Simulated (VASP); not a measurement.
Relaxed, unreconstructed slabs of CaS (rock salt). Calculation: PBEsol GGA, VASP's PBE PAW potentials (set 64) (plane waves; VASP).

Slab and bulk use different k-meshes, so the surface energy is good to a few per cent at best.

### Question
Order the faces (110) [12 atoms], (100) [8 atoms] by surface energy, lowest first.

### Answer
(100) [8 atoms] (0.49 J/m²), (110) [12 atoms] (1.01 J/m²)

Runs of the series that failed, ran out of time, didn't relax or are held back are left out, and each face is given by its thickest slab.

The cell is a thin slab with vacuum, built from CaS (rock salt).
